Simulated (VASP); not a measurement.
# Ca3Sc (Pm-3m) in VASP: a series of runs

The runs below take Ca3Sc through relaxation of cell and atoms, with PBEsol.

Program: VASP 6.6.1. These are calculated values, not measurements. Logs are shortened: lines on timing, memory, paths and dates and some standing lists are left out, and cuts for length are marked.

## 1. The cell of the first run

Symmetry: Pm-3m, No. 221, cubic system. Conventional cell: a = 5.110 Å, b = 5.110 Å, c = 5.110 Å, α = 90.00°, β = 90.00°, γ = 90.00°. Sc (site symmetry m-3m) has 12 Ca at 3.61 Å within 4.7 Å. Within 4.7 Å of Ca (site symmetry 4/mmm) lie 4 Sc at 3.61 Å and 8 Ca at 3.61 Å.

## 2. Relaxation of cell and atoms, PBEsol

INCAR

```
SYSTEM = Ca3Sc
ALGO = Normal ; EDIFF = 1E-7
EDIFFG = -0.02 ; ENCUT = 600
GGA = PS ; IBRION = 2
ISIF = 3 ; ISMEAR = 1
LASPH = .TRUE. ; LCHARG = .FALSE.
LREAL = .FALSE. ; LWAVE = .FALSE.
NELM = 100 ; NSW = 80
PREC = Accurate ; SIGMA = 0.05
```

KPOINTS

```
k-points
0
G
  4 4 4
  0 0 0
```

POSCAR

```
Ca3Sc
1.0
    5.1100000000      0.0000000000      0.0000000000
    0.0000000000      5.1100000000      0.0000000000
    0.0000000000      0.0000000000      5.1100000000
Sc Ca
1 3
Direct
    0.0000000000      0.0000000000      0.0000000000
    0.0000000000      0.5000000000      0.5000000000
    0.5000000000      0.0000000000      0.5000000000
    0.5000000000      0.5000000000      0.0000000000
```

Potentials or basis: VASP PAW PBE potentials, release 64 (Sc_sv, Ca_sv).

On the command line:

```bash
$ cat potpaw_PBE.64/Sc_sv/POTCAR potpaw_PBE.64/Ca_sv/POTCAR > POTCAR
$ mpirun -np 1 vasp_std > vasp.out
```

OUTCAR:

```text
SYSTEM = Ca3Sc
   EDIFF = 1E-7
   EDIFFG = -0.02
   ENCUT = 600
   GGA = PS
   IBRION = 2
   ISIF = 3
   ISMEAR = 1
   LASPH = .TRUE.
   LREAL = .FALSE.
   NELM = 100
   NSW = 80
   PREC = Accurate

 ion  position               nearest neighbor table
   1  0.000  0.000  0.000-
   2  0.000  0.500  0.500-
   3  0.500  0.000  0.500-
   4  0.500  0.500  0.000-

  LATTYP: Found a simple cubic cell.
 ALAT       =     5.1100000000

  Lattice vectors:

 A1 = (   5.1100000000,   0.0000000000,   0.0000000000)
 A2 = (   0.0000000000,   5.1100000000,   0.0000000000)
 A3 = (   0.0000000000,   0.0000000000,   5.1100000000)

Analysis of symmetry for initial positions (statically):
=====================================================================
 Subroutine PRICEL returns:
 Original cell was already a primitive cell.

 Routine SETGRP: Setting up the symmetry group for a
 simple cubic supercell.

 Subroutine GETGRP returns: Found 48 space group operations
 (whereof 48 operations were pure point group operations)
 out of a pool of 48 trial point group operations.

The static configuration has the point symmetry O_h .

Analysis of symmetry for dynamics (positions and initial velocities):
=====================================================================
 Subroutine PRICEL returns:
 Original cell was already a primitive cell.

 Routine SETGRP: Setting up the symmetry group for a
 simple cubic supercell.

 Subroutine GETGRP returns: Found 48 space group operations
 (whereof 48 operations were pure point group operations)
 out of a pool of 48 trial point group operations.

The dynamic configuration has the point symmetry O_h .

 Subroutine INISYM returns: Found 48 space group operations
 (whereof 48 operations are pure point group operations),
 and found     1 'primitive' translations

----------------------------------------------------------------------------------------

                                     Primitive cell

  volume of cell :     133.4328

  direct lattice vectors                    reciprocal lattice vectors
     5.110000000  0.000000000  0.000000000     0.195694716  0.000000000  0.000000000
     0.000000000  5.110000000  0.000000000     0.000000000  0.195694716  0.000000000
     0.000000000  0.000000000  5.110000000     0.000000000  0.000000000  0.195694716
[... 60 lines left out ...]
   ions per type =               1   3
   NGX,Y,Z   is equivalent  to a cutoff of  13.66, 13.66, 13.66 a.u.
   NGXF,Y,Z  is equivalent  to a cutoff of  27.33, 27.33, 27.33 a.u.
 SYSTEM =  Ca3Sc
   PREC   = accura    normal or accurate (medium, high low for compatibility)
   ISTART =      0    job   : 0-new  1-cont  2-samecut
   ICHARG =      2    charge: 1-file 2-atom 10-const
   ISPIN  =      1    spin polarized calculation?
   LNONCOLLINEAR =      F non collinear calculations
   LSORBIT =      F    spin-orbit coupling
   LASPH  =      T    aspherical Exc in radial PAW
   ENCUT  =  600.0 eV  44.10 Ry    6.64 a.u.  10.21 10.21 10.21*2*pi/ulx,y,z
   NELM   =    100;   NELMIN=  2; NELMDL= -5     # of ELM steps
   EDIFF  = 0.1E-06   stopping-criterion for ELM
   LREAL  =      F    real-space projection
   EDIFFG = -.2E-01   stopping-criterion for IOM
   NSW    =     80    number of steps for IOM
   IBRION =      2    ionic relax: 0-MD 1-quasi-New 2-CG
   NFREE  =      1    steps in history (QN), initial steepest desc. (CG)
   ISIF   =      3    stress and relaxation
   ISYM   =      2    0-nonsym 1-usesym 2-fastsym
   POTIM  = 0.5000    time-step for ionic-motion
   TEBEG  =    0.0;   TEEND  =   0.0 temperature during run
   PSTRESS=    0.0 pullay stress
   NELECT =      41.0000    total number of electrons
   NUPDOWN=      -1.0000    fix difference up-down
   EMIN   =  10.00;   EMAX   =-10.00  energy-range for DOS
   EFERMI =   0.00;   METHOD = LEGACY
   ISMEAR =     1;   SIGMA  =   0.05  broadening in eV -4-tet -1-fermi 0-gaus
   EFERMI_NEDOS =   21; number of points for ismear=-14 and -15
   IALGO  =     38    algorithm
   IMIX   =      4    mixing-type and parameters
     AMIX     =   0.40;   BMIX     =  1.00
     AMIX_MAG =   1.60;   BMIX_MAG =  1.00
  volume/ion in A,a.u.               =      33.36       225.11
  Fermi-wavevector in a.u.,A,eV,Ry     =   1.104711  2.087600 16.604355  1.220386
  Thomas-Fermi vector in A             =   2.241187
   LORBIT       =      0    0 simple, 1 ext, 2 COOP (PROOUT), +10 PAW based schemes
   GGA     = PS    functional components
   LHFCALC =     F    Hartree Fock is set to
   AEXX    =    0.0000 exact exchange contribution
   IVDW    =     0    specifies the selected vdW correction
   LEPSILON=     F    determine dielectric tensor
   LRPA    =     F    only Hartree local field effects (RPA)
 conjugate gradient relaxation of ions
 non-spin polarized calculation
 Methfessel and Paxton  Order N= 1 SIGMA  =   0.05
  energy-cutoff  :      600.00
  volume of cell :      133.43
 maximum number of plane-waves:      4492
 NGX is ok and might be reduce to    42
   NGX = 21   NGY = 21   NGZ = 21

--------------------------------------- Ionic step        1  -------------------------------------------

 number of electron      41.0000002 magnetization

 Free energy of the ion-electron system (eV)
  ---------------------------------------------------
  ext. energy  EPLUGINS =         0.00000000
  ---------------------------------------------------
  free energy    TOTEN  =       -12.15894552 eV

  energy without entropy =      -12.15539802  energy(sigma->0) =      -12.15776302

------------------------ aborting loop because EDIFF is reached ----------------------------------------

  FORCE on cell =-STRESS in cart. coord.  units (eV):
  Direction    XX          YY          ZZ          XY          YZ          ZX
  --------------------------------------------------------------------------------------
  -------------------------------------------------------------------------------------
  Total        1.4151775      1.4151775      1.4151775      0.0000000     -0.0000000      0.0000000
  in kB       16.9925599     16.9925599     16.9925599      0.0000000     -0.0000000      0.0000000
  external PRESSURE =      16.9925599 kB  Pullay stress =       0.0000000 kB
[... 63 lines left out ...]
--------------------------------------- Ionic step        3  -------------------------------------------

 number of electron      40.9999998 magnetization

 Free energy of the ion-electron system (eV)
  ---------------------------------------------------
  ext. energy  EPLUGINS =         0.00000000
  ---------------------------------------------------
  free energy    TOTEN  =       -12.20473542 eV

  energy without entropy =      -12.20131952  energy(sigma->0) =      -12.20359679

 E-fermi :   2.4236     XC(G=0):  -8.4285

 val. band max:        2.3420002933   @ k =   0.5000   0.5000   0.5000
 cond. band min:       2.4350032948   @ k =   0.2500   0.2500   0.2500
 fundamental gap:      0.0930030015
 Fermi energy:         2.4236195957

 k-point     1 :       0.0000    0.0000    0.0000
  band No.  band energies     occupation
      1     -47.9727      2.00000
      2     -38.9613      2.00000
      3     -38.9308      2.00000
      4     -38.9308      2.00000
      5     -26.6564      2.00000
      6     -26.6564      2.00000
[... 290 lines left out ...]
  FREE ENERGIE OF THE ION-ELECTRON SYSTEM (eV)
  ---------------------------------------------------
  free  energy   TOTEN  =       -12.2047354210 eV

  energy  without entropy=      -12.2013195208  energy(sigma->0) =      -12.20359679

 reached required accuracy - stopping structural energy minimisation
```

OSZICAR:

```text
N       E                     dE             d eps       ncg     rms          rms(c)
DAV:   1     0.520318188601E+03    0.52032E+03   -0.20315E+04   480   0.176E+03
DAV:   2     0.240264162977E+02   -0.49629E+03   -0.49284E+03   608   0.576E+02
DAV:   3    -0.996160116195E+01   -0.33988E+02   -0.33917E+02   848   0.131E+02
[... 47 lines left out ...]
DAV:   8    -0.122047372323E+02    0.25253E-06   -0.16816E-05   664   0.202E-02    0.808E-03
DAV:   9    -0.122047346401E+02    0.25922E-05   -0.67571E-06   744   0.152E-02    0.285E-03
DAV:  10    -0.122047349195E+02   -0.27937E-06   -0.53980E-07   536   0.538E-03    0.154E-03
DAV:  11    -0.122047355093E+02   -0.58986E-06   -0.91804E-08   344   0.325E-03    0.361E-04
DAV:  12    -0.122047354210E+02    0.88335E-07   -0.25894E-08   304   0.202E-03
   3 F= -.12204735E+02 E0= -.12203597E+02  d E =-.457899E-01
```

CONTCAR:

```text
Ca3Sc
   1.00000000000000
     5.2203536862918067    0.0000000000000000    0.0000000000000000
     0.0000000000000000    5.2203536862918067    0.0000000000000000
    -0.0000000000000000   -0.0000000000000000    5.2203536862918067
  Sc              Ca
     1     3
Direct
     0.0000000000000000    0.0000000000000000    0.0000000000000000
     0.0000000000000000    0.5000000000000000    0.5000000000000000
     0.5000000000000000    0.0000000000000000    0.5000000000000000
     0.5000000000000000    0.5000000000000000    0.0000000000000000

  0.00000000E+00  0.00000000E+00  0.00000000E+00
  0.00000000E+00  0.00000000E+00  0.00000000E+00
  0.00000000E+00  0.00000000E+00  0.00000000E+00
  0.00000000E+00  0.00000000E+00  0.00000000E+00
```

Wall time 4.5 min (1 thread of Intel Xeon 8259CL, shared host); peak memory 0.28 GiB.

What came out:

| Property | Result |
| --- | --- |
| Free energy | -12.2047 eV |
| Relaxed volume | 35.57 Å³/atom |
| Relaxed cell | a = 5.220 Å, b = 5.220 Å, c = 5.220 Å, α = 90.00°, β = 90.00°, γ = 90.00° |
| Space group after relaxing (to 0.1 Å) | Pm-3m (No. 221) |
| Energy gained by relaxing | 11.4 meV/atom |
| Ionic steps | 3 |
| Pressure after relaxing | 0.0 GPa |
| Band gap on the k mesh | zero (an odd number of electrons rules out a gap without spin polarisation) |

Step by step:
```csv
step,energy change (eV),largest force (eV/Å),pressure (GPa),volume (Å³)
1,0.0000,0.0000,1.70,133.43
2,-0.0438,0.0000,0.34,140.38
3,-0.0458,0.0000,0.00,142.27
```

Final structure:
```xyz
4
Lattice="5.2204 0.0000 0.0000 0.0000 5.2204 0.0000 0.0000 0.0000 5.2204" Properties=species:S:1:pos:R:3 pbc="T T T"
Sc    0.0000    0.0000    0.0000
Ca    0.0000    2.6102    2.6102
Ca    2.6102    0.0000    2.6102
Ca    2.6102    2.6102    0.0000
```

Levels at points of the mesh, in eV from the Fermi level:
```
           k point  band 17  band 18  band 19  band 20  band 21  band 22  band 23  band 24
(0.00, 0.00, 0.00)    -4.39    -0.84    -0.84    -0.76     0.02     0.02     0.02     1.22
(0.50, 0.00, 0.00)    -2.97    -2.78    -0.30     0.09     0.21     0.21     0.41     0.70
(0.50, 0.50, 0.00)    -1.84    -1.55    -1.53    -1.53     0.32     0.32     0.51     0.81
(0.50, 0.50, 0.50)    -1.47    -1.18    -1.18    -1.18    -0.08    -0.08    -0.08     0.06
```

Caveat: the highest band is partly filled, so the run has too few bands; the PAW data sets were made with another functional, which shifts forces and pressure a little.

## 3. Relaxation of cell and atoms, PBEsol

This run uses another cell than the first one, of 35.54 Å³/atom.

INCAR

```
SYSTEM = Ca3Sc
  PREC = Accurate
  ENCUT = 600
  EDIFF = 1E-6
  ISMEAR = 1
  SIGMA = 0.05
  LREAL = .FALSE.
  LASPH = .TRUE.
  NELM = 100
  ALGO = Normal
  ISIF = 3
  LWAVE = .FALSE.
  LCHARG = .FALSE.
  GGA = PS
  IBRION = 2
  NSW = 80
  EDIFFG = -0.02
```

KPOINTS

```
regular mesh
0
G
  4 4 4
  0 0 0
```

POSCAR

```
Ca3Sc
1.0
    5.2188698430      0.0000000000      0.0000000000
    0.0000000000      5.2188698430      0.0000000000
    0.0000000000      0.0000000000      5.2188698430
Sc Ca
1 3
Direct
    0.0000000000      0.0000000000      0.0000000000
    0.0000000000      0.5000000000      0.5000000000
    0.5000000000      0.0000000000      0.5000000000
    0.5000000000      0.5000000000      0.0000000000
```

Potentials or basis: VASP PAW PBE potentials, release 64 (Sc_sv, Ca_sv).

On the command line:

```bash
$ cat potpaw_PBE.64/Sc_sv/POTCAR potpaw_PBE.64/Ca_sv/POTCAR > POTCAR
$ mpirun -np 1 vasp_std > vasp.out
```

It took 1.8 min on 1 thread of Intel Xeon 8259CL, shared host; peak memory 0.27 GiB.

It converged, with:

| Quantity | Value |
| --- | --- |
| Free energy | -12.2057 eV |
| Pressure after relaxing | 0.0 GPa |
| Band gap on the k mesh | zero (an odd number of electrons rules out a gap without spin polarisation) |

Final structure:
```
Sc Ca
1.0
     5.21887    0.00000    0.00000
     0.00000    5.21887    0.00000
     0.00000    0.00000    5.21887
Sc Ca
1 3
Cartesian
  0.0000 0.0000 0.0000
  0.0000 2.6094 2.6094
  2.6094 0.0000 2.6094
  2.6094 2.6094 0.0000
```

Levels at points of the mesh, in eV from the Fermi level:
```csv
k point,band 16,band 17,band 18,band 19,band 20,band 21,band 22,band 23,band 24
"(0.00, 0.00, 0.00)",-22.38,-4.39,-0.84,-0.84,-0.76,0.02,0.02,0.02,1.22
"(0.50, 0.00, 0.00)",-22.39,-2.97,-2.79,-0.30,0.09,0.21,0.21,0.41,0.70
"(0.50, 0.50, 0.00)",-22.36,-1.84,-1.55,-1.53,-1.53,0.32,0.32,0.52,0.81
"(0.50, 0.50, 0.50)",-22.36,-1.47,-1.18,-1.18,-1.18,-0.08,-0.08,-0.08,0.06
```

Caveat: the relaxation stopped at its first step, so nothing moved; the highest band is partly filled, so the run has too few bands; the PAW data sets were made with another functional, which shifts forces and pressure a little.

The gap in the log of VASP goes by the Fermi energy; the results here count the filled bands.